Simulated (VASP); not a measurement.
Here is the system:

```
ZrSe2
1.0
    1.89525    -3.28267     0.00000
    1.89525     3.28267     0.00000
    0.00000     0.00000     6.41855
Zr Se
1 2
Direct
  0.00000   0.00000   0.00000
  0.33333   0.66667   0.24464
  0.66667   0.33333   0.75536
```

Level of theory: MS2 meta-GGA, VASP's PBE PAW potentials (set 64) (plane waves; VASP). Settings: 520 eV cut-off, 8×8×4 Γ-centred mesh, tetrahedra with Blöchl corrections, potentials Zr_sv Se.

Question: Give the energies of bands 7 to 15 at the high-symmetry points, in eV from the valence-band maximum.

Answer: 
```csv
band,Γ,M,K,A,L,H
7,-4.53,-4.53,-3.63,-3.61,-4.60,-3.61
8,-2.60,-3.00,-3.48,-2.57,-3.48,-3.61
9,-2.60,-2.58,-3.48,-2.57,-2.57,-3.36
10,-0.15,-2.45,-2.24,-1.88,-2.50,-2.25
11,0.00,-1.98,-2.24,-0.11,-1.07,-2.00
12,0.00,-1.25,-1.81,-0.11,-1.03,-2.00
13,1.36,0.81,2.08,1.34,0.62,2.12
14,1.36,2.87,2.85,1.34,2.86,2.51
15,1.85,3.23,2.85,2.28,3.22,2.51
```

The gap is indirect, 0.62 eV, from the valence maximum at Γ to the conduction minimum at L.

The compound is ZrSe2 in the 1T layered structure. It was relaxed first, which changed the volume by +6 %.
